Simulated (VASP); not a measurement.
Computed with HSE06 screened hybrid, VASP's PBE PAW potentials (set 64) (plane waves; VASP).

The input files of a VASP run:

File KPOINTS:
```
Automatic mesh
0
Gamma
2 2 2
0 0 0
```

INCAR:
```
# general
SYSTEM  =Mg
PREC    =Accurate
ENCUT   =400
LREAL   =.False.
LASPH   =.True.
ISYM    =3

# electronic loop
EDIFF   =1E-6
NELM    =100
ALGO    =Normal

# smearing
ISMEAR  =1
SIGMA   =0.1

# functional
GGA     =PE
LHFCALC =.True.
AEXX    =0.25
HFSCREEN=0.2
PRECFOCK=Fast

# ions
ISIF    =2

# output
LWAVE   =.False.
LCHARG  =.False.
```

File POSCAR:
```
Mg
1
   -1.8359900000     1.8359900000     1.6794050000
    1.8359900000    -1.8359900000     1.6794050000
    1.8359900000     1.8359900000    -1.6794050000
Mg
1
Direct
  0.0000000000   0.0000000000   0.0000000000
```

POTCAR, in this order: Mg (PBE.64 set). Program: vasp_std.

The resulting files:

**OSZICAR**
```
       N       E                     dE             d eps       ncg     rms          rms(c)
DAV:   1    -0.101710337001E+03   -0.10171E+03   -0.63750E+02    40   0.217E+02
DAV:   2    -0.102825869115E+03   -0.11155E+01   -0.11070E+01    50   0.178E+01
DAV:   3    -0.102831652682E+03   -0.57836E-02   -0.57833E-02    55   0.170E+00
DAV:   4    -0.102831681649E+03   -0.28968E-04   -0.28969E-04    60   0.982E-02
DAV:   5    -0.368852851472E+00    0.10246E+03   -0.55109E-01    55   0.542E+00    0.991E-01
DAV:   6    -0.360456597882E+00    0.83963E-02   -0.13928E-03    50   0.242E-01    0.733E-01
DAV:   7    -0.389963977090E+00   -0.29507E-01   -0.19477E-03    65   0.215E-01    0.451E-01
DAV:   8    -0.384648090431E+00    0.53159E-02   -0.81001E-04    55   0.162E-01    0.281E-01
DAV:   9    -0.382266511747E+00    0.23816E-02   -0.32790E-04    50   0.103E-01    0.175E-01
DAV:  10    -0.381282771314E+00    0.98374E-03   -0.13309E-04    55   0.658E-02    0.109E-01
DAV:  11    -0.380878483932E+00    0.40429E-03   -0.53801E-05    60   0.418E-02    0.684E-02
DAV:  12    -0.380712461102E+00    0.16602E-03   -0.21643E-05    55   0.264E-02    0.428E-02
DAV:  13    -0.380644279714E+00    0.68181E-04   -0.87429E-06    50   0.169E-02    0.268E-02
DAV:  14    -0.380616757179E+00    0.27523E-04   -0.35029E-06    55   0.107E-02    0.168E-02
DAV:  15    -0.380605364675E+00    0.11393E-04   -0.14059E-06    60   0.680E-03    0.106E-02
DAV:  16    -0.380600444221E+00    0.49205E-05   -0.56431E-07    40   0.429E-03    0.663E-03
DAV:  17    -0.380598665691E+00    0.17785E-05   -0.22716E-07    35   0.283E-03    0.417E-03
DAV:  18    -0.380597917592E+00    0.74810E-06   -0.95314E-08    35   0.189E-03
   1 F= -.38059792E+00 E0= -.37824713E+00  d E =-.705237E-02
```

File OUTCAR:
```
------------------------ aborting loop because EDIFF is reached ----------------------------------------
  FORCE on cell =-STRESS in cart. coord.  units (eV):
  Direction    XX          YY          ZZ          XY          YZ          ZX
  --------------------------------------------------------------------------------------
  Total        0.4186658      0.4186658     -0.2796234      0.0000000      0.0000000      0.0000000
  in kB       29.6225201     29.6225201    -19.7846382      0.0000000      0.0000000      0.0000000
  external PRESSURE =      13.1534673 kB  Pullay stress =       0.0000000 kB
  volume of cell :       22.64
      direct lattice vectors                 reciprocal lattice vectors
    -1.835990000  1.835990000  1.679405000     0.000000000  0.272332638  0.297724492
     1.835990000 -1.835990000  1.679405000     0.272332638  0.000000000  0.297724492
     1.835990000  1.835990000 -1.679405000     0.272332638  0.272332638  0.000000000
 POSITION                                       TOTAL-FORCE (eV/Angst)
 -----------------------------------------------------------------------------------
      0.00000      0.00000      0.00000         0.000000     -0.000000      0.000000
 -----------------------------------------------------------------------------------
    total drift:                                0.000000     -0.000002      0.000000
  FREE ENERGIE OF THE ION-ELECTRON SYSTEM (eV)
  ---------------------------------------------------
  free  energy   TOTEN  =        -0.3805979176 eV

  energy  without entropy=       -0.3735455478  energy(sigma->0) =       -0.37824713

  exchange ACFDT corr.  =         0.00000000  see jH, gK, PRB 81, 115126
```
(Selected blocks of OUTCAR.)

### OUTCAR
```
 val. band max:        1.3315027714   @ k =   0.5000   0.5000   0.0000

 cond. band min:       2.4363006894   @ k =   0.5000  -0.0000   0.0000


 Fermi energy:         1.3315027714

 k-point     1 :       0.0000    0.0000    0.0000
  band No.  band energies     occupation
      1      -5.2345      2.00000
      2      15.4930      0.00000
      3      17.4136      0.00000
      4      17.4136      0.00000
      5      17.7365      0.00000

 k-point     2 :       0.5000   -0.0000    0.0000
  band No.  band energies     occupation
      1       0.8011      2.00000
      2       2.4363     -0.00000
      3      11.6280      0.00000
      4      12.4787      0.00000
      5      13.2176      0.00000

 k-point     3 :       0.5000    0.5000    0.0000
  band No.  band energies     occupation
      1       0.4133      2.00000
      2       1.3315      1.00000
      3      13.2980      0.00000
      4      14.0837      0.00000
      5      15.0063      0.00000

 k-point     4 :       0.5000    0.5000    0.5000
  band No.  band energies     occupation
      1       7.1718      0.00000
      2       7.1718      0.00000
      3       7.4808      0.00000
      4       8.2069      0.00000
      5       9.3354      0.00000
```

The structure comes from a computed database's Mg entry (I4/mmm); how it stands against other phases isn't given here. The cell was not relaxed at this level. The k-mesh is far too coarse for a metal (spacing up to 1.27 per Å, 2π included): the gap between the printed band edges is an artefact of it, since Mg is a metal, and the energy and stress shouldn't be taken as converged values either.
